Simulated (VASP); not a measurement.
Calculation: PBE GGA, VASP's PBE PAW potentials (set 64) (plane waves; VASP 6.6.1).

The input files of a VASP run:

INCAR:
```
SYSTEM = AuAl2
PREC = Accurate; ENCUT = 500; LREAL = .FALSE.
LASPH = .TRUE.
EDIFF = 1E-6; NELM = 100; ALGO = Normal
LMAXMIX = 6
ISMEAR = 1; SIGMA = 0.1
GGA = PE
IBRION = 2; NSW = 40; ISIF = 3
EDIFFG = -0.02; PSTRESS = 50
LWAVE = .FALSE.; LCHARG = .FALSE.
```

### KPOINTS
```
Automatic mesh
0
Gamma
9 9 9
0 0 0
```

POSCAR:
```
AuAl2
1.0
  0.0000000000   2.9853400215   2.9853400215
  2.9853400215   0.0000000000   2.9853400215
  2.9853400215   2.9853400215   0.0000000000
Al Au
2 1
direct
  0.2500000000   0.2500000000   0.2500000000
  0.7500000000   0.7500000000   0.7500000000
  0.0000000000   0.0000000000   0.0000000000
```

POTCAR, in this order: Al Au (PBE.64 set). Program: vasp_std.

Unless said otherwise, spin-orbit coupling is left out, though it shifts the bands of the heavy elements here.

**Question.** Predict the energy per atom (σ→0, without the PV term) and band gap (on the k-mesh).

**Answer.** 
The energy per atom (σ→0) is -3.994 eV/atom. The band gap (on the k-mesh) comes out as none (metal, semimetal or under 0.01 eV).

File OSZICAR:
```
...
DAV:   7    -0.120113962447E+02    0.71992E-01   -0.28567E-01   896   0.635E+00    0.189E+00
DAV:   8    -0.119826197739E+02    0.28776E-01   -0.24596E-02   988   0.125E+00    0.406E-01
DAV:   9    -0.119815309780E+02    0.10888E-02   -0.36056E-03   960   0.722E-01    0.186E-01
DAV:  10    -0.119816745591E+02   -0.14358E-03   -0.24622E-04   896   0.130E-01    0.354E-02
DAV:  11    -0.119816686519E+02    0.59072E-05   -0.70996E-06  1032   0.240E-02    0.133E-02
DAV:  12    -0.119816701908E+02   -0.15389E-05   -0.39298E-06   900   0.138E-02    0.338E-03
DAV:  13    -0.119816702884E+02   -0.97603E-07   -0.19272E-07   504   0.493E-03
   1 F= -.10321048E+02 E0= -.10320815E+02  d E =-.103210E+02
```

With PSTRESS set, F and E0 in the last line of OSZICAR include the PV term, so they are enthalpies and lie above the energy of the electronic steps. The compound is AuAl2 in the fluorite structure. It was relaxed first under an external pressure of 5 GPa. The electron count is odd and the run is not spin-polarised, which forces a metal.
